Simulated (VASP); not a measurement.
Consider the following.

```
CELL_PARAMETERS angstrom
      3.51857     0.00000     0.00000
      0.00000     3.51857     0.00000
      0.00000     0.00000     3.51857
ATOMIC_POSITIONS crystal
  Al 0.00000 0.00000 0.00000
  Ni 0.00000 0.50000 0.50000
  Ni 0.50000 0.00000 0.50000
  Ni 0.50000 0.50000 0.00000
```
Starting moments (μB, in the order of the record's atoms Al Ni Ni Ni): 0.0 0.2 0.2 0.2.

The numbers are results of PBEsol GGA, VASP's PBE PAW potentials (set 64) (plane waves; VASP), not measurements. Numerical set-up: 480 eV cut-off, 12×12×12 Γ-centred mesh, first-order Methfessel-Paxton smearing of 0.10 eV, potentials Al Ni.

Each row applies one change to this cell, which was relaxed at other settings and keeps the small stress of the first row; at a fixed cut-off the stress holds a Pulay part, so it need not integrate to ΔE exactly. Stress is in GPa, positive when the cell is compressed.

```tsv
change	ΔE (meV/atom)	σxx	σyy	σzz	largest shear component, with its sign (GPa)	largest force (eV/Å)	moment (μB)
none	0.0	0.15	0.15	0.15	0.00	0.000	0.70
biaxial strain of +0.5 % in the xy plane	0.6	-1.99	-1.99	-1.48	0.00	0.000	0.71
biaxial strain of -0.5 % in the xy plane	0.9	2.42	2.42	1.87	0.00	0.000	0.70
biaxial strain of +1.0 % in the xy plane	2.7	-3.99	-3.99	-3.02	0.00	0.000	0.71
biaxial strain of -1.0 % in the xy plane	3.3	4.80	4.80	3.67	0.00	0.000	0.69
biaxial strain of +1.5 % in the xy plane	6.1	-5.89	-5.89	-4.53	0.00	0.000	0.71
biaxial strain of -1.5 % in the xy plane	7.4	7.31	7.31	5.57	0.00	0.000	0.69
biaxial strain of +2.0 % in the xy plane	10.8	-7.73	-7.73	-6.02	0.00	0.000	0.72
biaxial strain of -2.0 % in the xy plane	13.2	9.94	9.94	7.56	0.00	0.000	0.67
biaxial strain of +2.5 % in the xy plane	16.8	-9.44	-9.44	-7.40	0.00	0.000	0.72
```

Failed runs are left out, and for metals the shear rows, which the mesh's noise covers.

The compound is Ni3Al in the L1_2 structure. The spin order is the one that the start imposed; others were not tried in this run.
